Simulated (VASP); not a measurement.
OSZICAR of a VASP run on NbO2 (space group P4_2/mnm):

**OSZICAR**
```
       N       E                     dE             d eps       ncg     rms          rms(c)
DAV:   1     0.539695876861E+03    0.53970E+03   -0.29108E+04  4200   0.175E+03
DAV:   2    -0.735791302542E+02   -0.61328E+03   -0.60043E+03  5566   0.648E+02
DAV:   3    -0.117686981506E+03   -0.44108E+02   -0.43467E+02  6584   0.156E+02
DAV:   4    -0.121309579120E+03   -0.36226E+01   -0.36037E+01  7088   0.357E+01
DAV:   5    -0.121406721177E+03   -0.97142E-01   -0.96729E-01  6352   0.519E+00    0.225E+01
DAV:   6    -0.941092853557E+02    0.27297E+02   -0.45531E+01  6180   0.545E+01    0.549E+00
DAV:   7    -0.890643169275E+02    0.50450E+01   -0.26617E+00  4914   0.119E+01    0.301E+00
DAV:   8    -0.935011137698E+02   -0.44368E+01   -0.19281E+00  4886   0.105E+01    0.155E+00
DAV:   9    -0.898172163776E+02    0.36839E+01   -0.92588E-01  4356   0.839E+00    0.387E-01
DAV:  10    -0.901996828555E+02   -0.38247E+00   -0.27871E-01  4992   0.384E+00    0.350E-01
DAV:  11    -0.900471862269E+02    0.15250E+00   -0.53262E-02  4634   0.218E+00    0.226E-01
DAV:  12    -0.902000462559E+02   -0.15286E+00   -0.74780E-02  4404   0.224E+00    0.118E-01
DAV:  13    -0.902013647978E+02   -0.13185E-02   -0.79887E-03  6250   0.695E-01    0.130E-01
DAV:  14    -0.902013369348E+02    0.27863E-04   -0.65527E-04  5164   0.210E-01    0.995E-02
DAV:  15    -0.902037586456E+02   -0.24217E-02   -0.22262E-03  4434   0.378E-01    0.380E-02
DAV:  16    -0.902055080497E+02   -0.17494E-02   -0.73261E-04  4798   0.212E-01    0.526E-02
DAV:  17    -0.902056387441E+02   -0.13069E-03   -0.14075E-04  6768   0.107E-01    0.626E-02
DAV:  18    -0.902056326104E+02    0.61337E-05   -0.58266E-06  5534   0.177E-02    0.561E-02
DAV:  19    -0.902056293380E+02    0.32724E-05   -0.39024E-05  6334   0.515E-02    0.173E-02
DAV:  20    -0.902056188739E+02    0.10464E-04   -0.30701E-05  4550   0.424E-02    0.694E-03
DAV:  21    -0.902056446462E+02   -0.25772E-04   -0.86852E-06  4772   0.257E-02    0.138E-02
DAV:  22    -0.902056454536E+02   -0.80747E-06   -0.25432E-06  6772   0.103E-02    0.133E-02
DAV:  23    -0.902056444010E+02    0.10526E-05   -0.14542E-07  2978   0.340E-03    0.112E-02
DAV:  24    -0.902056423636E+02    0.20374E-05   -0.17139E-06  4908   0.938E-03    0.482E-03
DAV:  25    -0.902056419971E+02    0.36646E-06   -0.15686E-07  2694   0.413E-03    0.466E-03
DAV:  26    -0.902056418659E+02    0.13120E-06   -0.94490E-08  2388   0.347E-03    0.348E-03
DAV:  27    -0.902056414795E+02    0.38643E-06   -0.12904E-07  2466   0.383E-03    0.297E-03
DAV:  28    -0.902056414833E+02   -0.37453E-08   -0.80793E-08  2346   0.285E-03
   1 F= -.90205641E+02 E0= -.90205641E+02  d E =0.000000E+00
       N       E                     dE             ncg
```

**Question.** Which electronic solver shows in the log?

**Answer.** It is blocked Davidson (ALGO = Normal, or the opening steps of other solvers). The INCAR had ALGO = Normal.

**Question.** Can the final energy be trusted as converged?

**Answer.** The calculation finished and met its thresholds. It stopped with EDIFF = 1E-7, NELM = 100 (r2SCAN meta-GGA, plane waves, VASP's PBE PAW potentials (set 64)).

The structure comes from a computed database's NbO2 entry (P4_2/mnm); how it stands against other phases isn't given here. It was relaxed first.
